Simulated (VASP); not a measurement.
# MnPt with LDA: from relaxation to properties, part 6 of 7

What structure does MnPt take at this level, and what are its properties? The start is a cell from a database of measured crystal structures.

VASP 6.6.1, plane waves and PAW; the level of theory is named at each step.

Still holding for the runs below: The magnetic order is the lowest of the few collinear ones that converged above; longer or canted patterns were not tried. The cell is doubled for it, so bands and modes from the zone boundary of the chemical cell fold onto Γ and the labels are those of the larger cell.

So far. Step 10 (Band structure (LDA)): There is no gap at this level. Step 11 (Total and projected DOS (LDA)): The finer mesh and the other smearing move the Fermi level by -0.01 eV from the 10×10×7 run, a small shift, which tests the Fermi level alone. Of the states within 0.3 eV of the Fermi level, the largest shares in the PAW spheres are Mn d 71 % and Pt d 15 %. The rest lies in smaller channels or between the spheres. The relaxed cell has a = 2.706, c = 3.665 Å (conventional setting).

## (12) Vibrations at Γ (LDA)

Level of this step: LDA, spin-polarised from an antiferromagnetic start; plane waves and PAW (Mn_pv, Pt) (VASP).

Zone-centre modes test whether the atoms sit at a minimum within this cell. IBRION = 8 takes the force constants from linear response, which needs tightly converged orbitals.

The input, INCAR:

```
SYSTEM = MnPt
PREC = Accurate
ENCUT = 400
EDIFF = 1E-08
NELM = 100
ISMEAR = 1
SIGMA = 0.2
LREAL = .FALSE.
ALGO = Normal
GGA = CA
NBANDS = 31
ISPIN = 2
MAGMOM = 3.256 -3.256 0 0
LASPH = .TRUE.
LMAXMIX = 4
LORBIT = 11
LWAVE = .FALSE.
LCHARG = .FALSE.
KPAR = 4
IBRION = 8
ISIF = 2
```

The input, POSCAR:

```
MnPt
1.0
    5.4124341025      0.0000000000      0.0000000000
    2.7062170512      2.7062170512      0.0000000000
    0.0000000000      0.0000000000      3.6647727889
Mn Pt
2 2
Direct
    0.0000000000      0.0000000000      0.0000000000
    0.5000000000      0.0000000000      0.0000000000
    0.0000000000      0.5000000000      0.5000000000
    0.5000000000      0.5000000000      0.5000000000
```

The input, KPOINTS:

```
Automatic mesh
0
Gamma
14 14 11
0 0 0
```

Potentials, in the order of the species: Mn_pv and Pt (LDA family, release 64).

Command:

```
$ mpirun -np 4 vasp_std
```

The program printed:

```text
[... set-up lines as in an earlier step ...]
 entering main loop
       N       E                     dE             d eps       ncg     rms          rms(c)
DAV:   1     0.420115285426E+03    0.42012E+03   -0.21493E+04 28439   0.148E+03
DAV:   2    -0.164783501213E+02   -0.43659E+03   -0.40878E+03 28324   0.428E+02
DAV:   3    -0.393207745258E+02   -0.22842E+02   -0.21648E+02 29841   0.109E+02
DAV:   4    -0.397000623617E+02   -0.37929E+00   -0.37775E+00 29647   0.139E+01
DAV:   5    -0.397068509110E+02   -0.67885E-02   -0.67872E-02 30399   0.198E+00    0.256E+01
DAV:   6    -0.400908182241E+02   -0.38397E+00   -0.30601E+01 27787   0.593E+01    0.264E+01
DAV:   7    -0.366395811871E+02    0.34512E+01   -0.22147E+01 31825   0.591E+01    0.124E+01
DAV:   8    -0.362007848561E+02    0.43880E+00   -0.14952E+00 28628   0.123E+01    0.602E+00
DAV:   9    -0.361775551942E+02    0.23230E-01   -0.33468E-01 31193   0.545E+00    0.295E+00
DAV:  10    -0.361726003307E+02    0.49549E-02   -0.85465E-02 31490   0.284E+00    0.160E+00
DAV:  11    -0.361755514325E+02   -0.29511E-02   -0.13264E-02 28156   0.111E+00    0.449E-01
DAV:  12    -0.361757389243E+02   -0.18749E-03   -0.94337E-04 30565   0.248E-01    0.234E-01
DAV:  13    -0.361756663947E+02    0.72530E-04   -0.40006E-04 31692   0.238E-01    0.995E-02
DAV:  14    -0.361756623205E+02    0.40741E-05   -0.18926E-04 32029   0.135E-01    0.186E-02
DAV:  15    -0.361756656367E+02   -0.33161E-05   -0.14702E-05 28632   0.278E-02    0.567E-03
DAV:  16    -0.361756656616E+02   -0.24925E-07   -0.35183E-07 31796   0.560E-03    0.435E-03
DAV:  17    -0.361756656838E+02   -0.22176E-07   -0.15052E-07 27951   0.487E-03    0.186E-03
DAV:  18    -0.361756656790E+02    0.47658E-08   -0.59126E-08 30130   0.238E-03
   1 F= -.36175666E+02 E0= -.36181275E+02  d E =0.168290E-01  mag=     0.0000
 Linear response reoptimize wavefunctions to high precision
DAV:   1    -0.361756656753E+02    0.37535E-08   -0.96794E-09 23894   0.665E-04
DAV:   2    -0.361756656753E+02   -0.23647E-10   -0.21543E-10 15121   0.110E-04
 Linear response DOF=           4
 Linear response progress:
  Degree of freedom:   1/  4
       N       E                     dE             d eps       ncg     rms          rms(c)
RMM:   1    -0.607653050460E+00   -0.60765E+00   -0.23892E+01 43058   0.133E+02
RMM:   2    -0.699869251959E+00   -0.92216E-01   -0.10932E-01 64359   0.218E+00    0.991E-01
RMM:   3    -0.682996751594E+00    0.16873E-01   -0.21434E-02 71560   0.749E-01    0.424E-01
RMM:   4    -0.687617391438E+00   -0.46206E-02   -0.14149E-03 75348   0.194E-01    0.726E-02
RMM:   5    -0.687408565468E+00    0.20883E-03   -0.13862E-04 75589   0.692E-02    0.445E-02
RMM:   6    -0.687185201736E+00    0.22336E-03   -0.33662E-05 77115   0.341E-02    0.752E-03
RMM:   7    -0.687107182122E+00    0.78020E-04   -0.34131E-06 75540   0.104E-02    0.478E-03
RMM:   8    -0.687054770107E+00    0.52412E-04   -0.12039E-06 71203   0.636E-03    0.639E-03
RMM:   9    -0.686966617030E+00    0.88153E-04   -0.77362E-07 71366   0.511E-03    0.115E-03
RMM:  10    -0.686960523278E+00    0.60938E-05   -0.36494E-07 78942   0.175E-03    0.476E-04
RMM:  11    -0.686962590389E+00   -0.20671E-05   -0.22835E-07 74100   0.781E-04    0.315E-04
RMM:  12    -0.686964396821E+00   -0.18064E-05   -0.97288E-08 75211   0.439E-04    0.150E-04
RMM:  13    -0.686963660341E+00    0.73648E-06   -0.95044E-08 85534   0.259E-04    0.436E-05
RMM:  14    -0.686963399783E+00    0.26056E-06   -0.55966E-08 83239   0.151E-04    0.186E-05
RMM:  15    -0.686963671555E+00   -0.27177E-06   -0.76680E-08 80191   0.931E-05    0.841E-06
RMM:  16    -0.686963844294E+00   -0.17274E-06   -0.40596E-08 81379   0.664E-05    0.335E-06
RMM:  17    -0.686963867471E+00   -0.23177E-07   -0.29229E-08 82116   0.501E-05    0.200E-06
RMM:  18    -0.686963875264E+00   -0.77927E-08   -0.21102E-08 65560   0.393E-05    0.132E-06
 first order change of Fermi-energy   0.68863E-04
 force on displaced ion       1 direction 1 :  -5.856   0.000   0.000
 Linear response progress:
  Degree of freedom:   2/  4
       N       E                     dE             d eps       ncg     rms          rms(c)
RMM:   1    -0.601029896694E+00   -0.60103E+00   -0.23068E+01 28117   0.133E+02
RMM:   2    -0.692249305939E+00   -0.91219E-01   -0.10542E-01 40281   0.208E+00    0.998E-01
RMM:   3    -0.674482551730E+00    0.17767E-01   -0.18104E-02 44066   0.665E-01    0.430E-01
RMM:   4    -0.679039170572E+00   -0.45566E-02   -0.13295E-03 46834   0.176E-01    0.753E-02
RMM:   5    -0.678688698334E+00    0.35047E-03   -0.11409E-04 44473   0.651E-02    0.512E-02
RMM:   6    -0.678436574807E+00    0.25212E-03   -0.46875E-05 44611   0.470E-02    0.433E-02
RMM:   7    -0.678377680820E+00    0.58894E-04   -0.14931E-05 43344   0.284E-02    0.779E-03
RMM:   8    -0.678284563139E+00    0.93118E-04   -0.22839E-06 46124   0.847E-03    0.431E-03
RMM:   9    -0.678191129032E+00    0.93434E-04   -0.95713E-07 44360   0.544E-03    0.363E-03
RMM:  10    -0.678147245479E+00    0.43884E-04   -0.91435E-07 44606   0.369E-03    0.791E-04
RMM:  11    -0.678150754743E+00   -0.35093E-05   -0.26248E-07 49009   0.124E-03    0.316E-04
RMM:  12    -0.678155320390E+00   -0.45656E-05   -0.27362E-07 50049   0.558E-04    0.184E-04
RMM:  13    -0.678156144850E+00   -0.82446E-06   -0.85663E-08 52402   0.292E-04    0.591E-05
RMM:  14    -0.678155863265E+00    0.28158E-06   -0.75327E-08 48965   0.187E-04    0.210E-05
RMM:  15    -0.678156059575E+00   -0.19631E-06   -0.64927E-08 48871   0.123E-04    0.789E-06
RMM:  16    -0.678156181058E+00   -0.12148E-06   -0.58225E-08 48597   0.891E-05    0.440E-06
RMM:  17    -0.678156248372E+00   -0.67313E-07   -0.51918E-08 46852   0.679E-05    0.221E-06
RMM:  18    -0.678156252655E+00   -0.42830E-08   -0.19831E-08 39890   0.525E-05    0.145E-06
 first order change of Fermi-energy  -0.20354E-03
 force on displaced ion       1 direction 3 :  -0.000   0.000  -9.066
 Linear response progress:
  Degree of freedom:   3/  4
       N       E                     dE             d eps       ncg     rms          rms(c)
RMM:   1    -0.264131432771E+00   -0.26413E+00   -0.28586E-01 87339   0.265E+00
RMM:   2    -0.254330620194E+00    0.98008E-02   -0.11405E-02 72170   0.521E-01    0.124E-01
RMM:   3    -0.254241911726E+00    0.88708E-04   -0.96383E-04 70389   0.156E-01    0.772E-02
RMM:   4    -0.254445658563E+00   -0.20375E-03   -0.50503E-04 74343   0.100E-01    0.324E-02
RMM:   5    -0.254502854430E+00   -0.57196E-04   -0.32515E-05 75863   0.308E-02    0.987E-03
RMM:   6    -0.254493498151E+00    0.93563E-05   -0.37046E-06 70499   0.993E-03    0.624E-03
RMM:   7    -0.254497113355E+00   -0.36152E-05   -0.48866E-06 72374   0.913E-03    0.335E-03
RMM:   8    -0.254499737882E+00   -0.26245E-05   -0.28284E-07 69587   0.375E-03    0.165E-03
RMM:   9    -0.254501781201E+00   -0.20433E-05   -0.21818E-07 66150   0.219E-03    0.559E-04
RMM:  10    -0.254500174816E+00    0.16064E-05    0.47435E-09 80014   0.969E-04    0.316E-04
RMM:  11    -0.254498465163E+00    0.17097E-05    0.46392E-08 72201   0.346E-04    0.133E-04
RMM:  12    -0.254497373227E+00    0.10919E-05    0.12644E-07 76114   0.168E-04    0.310E-05
RMM:  13    -0.254497200113E+00    0.17311E-06   -0.40891E-10 76763   0.599E-05    0.124E-05
RMM:  14    -0.254497165377E+00    0.34736E-07    0.80258E-09 84701   0.228E-05    0.628E-06
RMM:  15    -0.254497140605E+00    0.24772E-07   -0.91018E-09 78572   0.128E-05    0.215E-06
RMM:  16    -0.254497131682E+00    0.89231E-08    0.84668E-09 77478   0.969E-06    0.985E-07
 first order change of Fermi-energy   0.11961E-03
 force on displaced ion       3 direction 1 : -13.865  -0.000   0.000
 Linear response progress:
  Degree of freedom:   4/  4
       N       E                     dE             d eps       ncg     rms          rms(c)
RMM:   1    -0.260759459734E+00   -0.26076E+00   -0.27159E-01 54413   0.274E+00
RMM:   2    -0.253810448856E+00    0.69490E-02   -0.12420E-02 45356   0.555E-01    0.123E-01
RMM:   3    -0.253986794637E+00   -0.17635E-03   -0.11075E-03 45103   0.171E-01    0.790E-02
RMM:   4    -0.254463101639E+00   -0.47631E-03   -0.47298E-04 46338   0.102E-01    0.303E-02
RMM:   5    -0.254550440611E+00   -0.87339E-04   -0.37412E-05 47432   0.363E-02    0.109E-02
RMM:   6    -0.254527648770E+00    0.22792E-04   -0.30095E-06 45640   0.102E-02    0.690E-03
RMM:   7    -0.254514274533E+00    0.13374E-04   -0.32993E-06 43822   0.948E-03    0.618E-03
RMM:   8    -0.254512546826E+00    0.17277E-05   -0.17219E-06 46026   0.651E-03    0.171E-03
RMM:   9    -0.254519101560E+00   -0.65547E-05   -0.32390E-07 43081   0.276E-03    0.614E-04
RMM:  10    -0.254517456240E+00    0.16453E-05   -0.13486E-07 45546   0.128E-03    0.466E-04
RMM:  11    -0.254515158848E+00    0.22974E-05    0.14137E-08 46716   0.450E-04    0.230E-04
RMM:  12    -0.254513022739E+00    0.21361E-05   -0.19913E-08 43991   0.281E-04    0.408E-05
RMM:  13    -0.254512777962E+00    0.24478E-06   -0.18065E-08 50387   0.917E-05    0.184E-05
RMM:  14    -0.254512753057E+00    0.24905E-07   -0.20200E-09 50853   0.282E-05    0.992E-06
RMM:  15    -0.254512697382E+00    0.55675E-07   -0.38416E-09 47163   0.168E-05    0.265E-06
RMM:  16    -0.254512669221E+00    0.28160E-07   -0.75346E-10 49200   0.110E-05    0.199E-06
RMM:  17    -0.254512676773E+00   -0.75517E-08   -0.14572E-09 34427   0.801E-06    0.127E-06
 first order change of Fermi-energy   0.85608E-03
 force on displaced ion       3 direction 3 :  -0.000   0.000  -7.430
 Linear response finished
```

Wall time 11 min (4 MPI ranks of Intel Xeon 6975P-C (Granite Rapids), shared host); peak memory 5.7 GiB; 34 min of CPU time.

From OUTCAR (step 12):

```text
   k-points           NKPTS =    216   k-points in BZ     NKDIM =    216   number of bands    NBANDS=     31

   NELECT =      46.0000    total number of electrons

  Total       -0.0091563     -0.0091563      0.0056094      0.0000000      0.0000000      0.0000000
  in kB       -0.2732934     -0.2732934      0.1674267      0.0000000      0.0000000      0.0000000
  external PRESSURE =      -0.1263867 kB  Pullay stress =       0.0000000 kB

 POSITION                                       TOTAL-FORCE (eV/Angst)
 -----------------------------------------------------------------------------------
      0.00000      0.00000      0.00000         0.000000     -0.000000      0.000000
      2.70622      0.00000      0.00000        -0.000000      0.000000      0.000000
      1.35311      1.35311      1.83239         0.000000      0.000000     -0.000000
      4.05933      1.35311      1.83239         0.000000     -0.000000      0.000000
 -----------------------------------------------------------------------------------
    total drift:                                0.000000      0.000000     -0.000000

 Eigenvectors and eigenvalues of the dynamical matrix
 ----------------------------------------------------

   1 f  =    6.772181 THz    42.550865 2PiTHz  225.895627 cm-1    28.007476 meV
             X         Y         Z           dx          dy          dz
      0.000000  0.000000  0.000000     0.000000    0.000000    0.707107
      2.706217  0.000000  0.000000     0.000000   -0.000000   -0.707107
      1.353109  1.353109  1.832386    -0.000000   -0.000000    0.000000
      4.059326  1.353109  1.832386    -0.000000    0.000000    0.000000

   2 f  =    6.676834 THz    41.951783 2PiTHz  222.715195 cm-1    27.613152 meV
             X         Y         Z           dx          dy          dz
      0.000000  0.000000  0.000000    -0.000000    0.000000    0.624781
      2.706217  0.000000  0.000000     0.000000    0.000000    0.624781
      1.353109  1.353109  1.832386    -0.000000    0.000000   -0.331132
      4.059326  1.353109  1.832386    -0.000000   -0.000000   -0.331132

   3 f  =    6.268272 THz    39.384717 2PiTHz  209.087061 cm-1    25.923480 meV
             X         Y         Z           dx          dy          dz
      0.000000  0.000000  0.000000     0.384207   -0.352282    0.000000
      2.706217  0.000000  0.000000    -0.384207    0.352282   -0.000000
      1.353109  1.353109  1.832386     0.322900   -0.352162   -0.000000
      4.059326  1.353109  1.832386    -0.322900    0.352162   -0.000000

   4 f  =    6.268272 THz    39.384717 2PiTHz  209.087061 cm-1    25.923480 meV
             X         Y         Z           dx          dy          dz
      0.000000  0.000000  0.000000    -0.352282   -0.384207   -0.000000
      2.706217  0.000000  0.000000     0.352282    0.384207   -0.000000
      1.353109  1.353109  1.832386     0.352162    0.322900    0.000000
      4.059326  1.353109  1.832386    -0.352162   -0.322900    0.000000

   5 f  =    5.280328 THz    33.177278 2PiTHz  176.132776 cm-1    21.837671 meV
             X         Y         Z           dx          dy          dz
      0.000000  0.000000  0.000000    -0.577253    0.239109    0.000000
      2.706217  0.000000  0.000000    -0.577253    0.239109   -0.000000
      1.353109  1.353109  1.832386     0.305866   -0.126695    0.000000
      4.059326  1.353109  1.832386     0.305866   -0.126695    0.000000

   6 f  =    5.280328 THz    33.177278 2PiTHz  176.132776 cm-1    21.837671 meV
             X         Y         Z           dx          dy          dz
      0.000000  0.000000  0.000000    -0.239109   -0.577253    0.000000
      2.706217  0.000000  0.000000    -0.239109   -0.577253   -0.000000
      1.353109  1.353109  1.832386     0.126695    0.305866   -0.000000
      4.059326  1.353109  1.832386     0.126695    0.305866   -0.000000

   7 f  =    4.435395 THz    27.868408 2PiTHz  147.948851 cm-1    18.343311 meV
             X         Y         Z           dx          dy          dz
      0.000000  0.000000  0.000000     0.322891   -0.352170    0.000000
      2.706217  0.000000  0.000000    -0.322891    0.352170   -0.000000
      1.353109  1.353109  1.832386    -0.384216    0.352273    0.000000
      4.059326  1.353109  1.832386     0.384216   -0.352273    0.000000

   8 f  =    4.435395 THz    27.868408 2PiTHz  147.948851 cm-1    18.343311 meV
             X         Y         Z           dx          dy          dz
      0.000000  0.000000  0.000000    -0.352170   -0.322891    0.000000
      2.706217  0.000000  0.000000     0.352170    0.322891   -0.000000
      1.353109  1.353109  1.832386    -0.352273   -0.384216   -0.000000
      4.059326  1.353109  1.832386     0.352273    0.384216   -0.000000

   9 f  =    2.973263 THz    18.681561 2PiTHz   99.177372 cm-1    12.296421 meV
             X         Y         Z           dx          dy          dz
      0.000000  0.000000  0.000000    -0.000000   -0.000000    0.000000
      2.706217  0.000000  0.000000    -0.000000   -0.000000    0.000000
      1.353109  1.353109  1.832386    -0.000000   -0.000000   -0.707107
      4.059326  1.353109  1.832386    -0.000000    0.000000    0.707107

  10 f/i=    0.003347 THz     0.021031 2PiTHz    0.111648 cm-1     0.013843 meV
             X         Y         Z           dx          dy          dz
      0.000000  0.000000  0.000000    -0.318425    0.090616   -0.000000
      2.706217  0.000000  0.000000    -0.318425    0.090616   -0.000000
      1.353109  1.353109  1.832386    -0.600955    0.171018   -0.000000
      4.059326  1.353109  1.832386    -0.600955    0.171018   -0.000000

  11 f/i=    0.003347 THz     0.021031 2PiTHz    0.111648 cm-1     0.013843 meV
             X         Y         Z           dx          dy          dz
      0.000000  0.000000  0.000000    -0.090616   -0.318425    0.000000
      2.706217  0.000000  0.000000    -0.090616   -0.318425    0.000000
      1.353109  1.353109  1.832386    -0.171018   -0.600955    0.000000
      4.059326  1.353109  1.832386    -0.171018   -0.600955    0.000000

  12 f/i=    0.003549 THz     0.022298 2PiTHz    0.118375 cm-1     0.014677 meV
             X         Y         Z           dx          dy          dz
      0.000000  0.000000  0.000000     0.000000   -0.000000   -0.331132
      2.706217  0.000000  0.000000     0.000000   -0.000000   -0.331132
      1.353109  1.353109  1.832386     0.000000   -0.000000   -0.624781
      4.059326  1.353109  1.832386     0.000000   -0.000000   -0.624781

 ELASTIC MODULI CONTR FROM IONIC RELAXATION (kBar)
 Direction    XX          YY          ZZ          XY          YZ          ZX
 --------------------------------------------------------------------------------
 XX           0.0000      0.0000      0.0000      0.0000      0.0000      0.0000
 YY           0.0000      0.0000      0.0000      0.0000      0.0000      0.0000
 ZZ           0.0000      0.0000      0.0000      0.0000      0.0000      0.0000
 XY           0.0000      0.0000      0.0000      0.0000      0.0000      0.0000
 YZ           0.0000      0.0000      0.0000      0.0000      0.0000      0.0000
 ZX           0.0000      0.0000      0.0000      0.0000      0.0000      0.0000
 --------------------------------------------------------------------------------

 magnetization (x)
# of ion       s       p       d       tot
------------------------------------------
    1        0.022   0.045   3.190   3.256
    2       -0.022  -0.045  -3.190  -3.256
    3        0.000   0.000   0.000   0.000
    4        0.000   0.000   0.000   0.000
--------------------------------------------------
tot          0.000   0.000   0.000   0.000

[... 7 parts as in an earlier step ...]

[... 3 further parts left out ...]
```

Energies printed during the response cycles are not total energies of the cell.

This step gave:

| Item | Value |
| --- | --- |
| bands | 31 |
| pressure of the cell | -0.01264 GPa |
| largest force of the cell | 0 eV/Å |

Modes at Γ, with each element's share of the kinetic energy:

| mode | frequency (cm⁻¹) | Mn % | Pt % |
| --- | --- | --- | --- |
| 1 | -0.1 | 22 | 78 |
| 2 | -0.1 | 22 | 78 |
| 3 | -0.1 | 22 | 78 |
| 4 | 99.2 | 0 | 100 |
| 5 | 147.9 | 46 | 54 |
| 6 | 147.9 | 46 | 54 |
| 7 | 176.1 | 78 | 22 |
| 8 | 176.1 | 78 | 22 |
| 9 | 209.1 | 54 | 46 |
| 10 | 209.1 | 54 | 46 |
| 11 | 222.7 | 78 | 22 |
| 12 | 225.9 | 100 | 0 |

Displacements in mode 4 (99.2 cm⁻¹), the largest set to 1:
```
Mn1  0.00  0.00  0.00
Mn2  0.00  0.00  0.00
Pt3  0.00  0.00 -1.00
Pt4  0.00  0.00  1.00
```

Displacements in mode 8 (176.1 cm⁻¹), the largest set to 1:
```
Mn1 -1.00  0.41  0.00
Mn2 -1.00  0.41  0.00
Pt3  0.28 -0.12  0.00
Pt4  0.28 -0.12  0.00
```

The three acoustic modes lie within 0.1 cm⁻¹ of zero, and all others are real.

[end of part 6 of 7]

[Lines on the potential files, build, host, timing and source positions are cut from VASP's logs without a mark.]

[Logs are printed without paths, hosts, clocks, repeated set-up lines and the standing remarks that a program may print on its own settings, such as how far it seeks lower states.]

[Hosts, paths, dates, database ids (printed as entryN), source tags and the programs' standing remarks are cut or masked in the printed files.]

[A measured line is paired with the nearest computed mode of its activity, which favours agreement.]

[In band tables of VASP the shares of atoms and orbitals are scaled to a sum of 1 inside the atoms' spheres.]
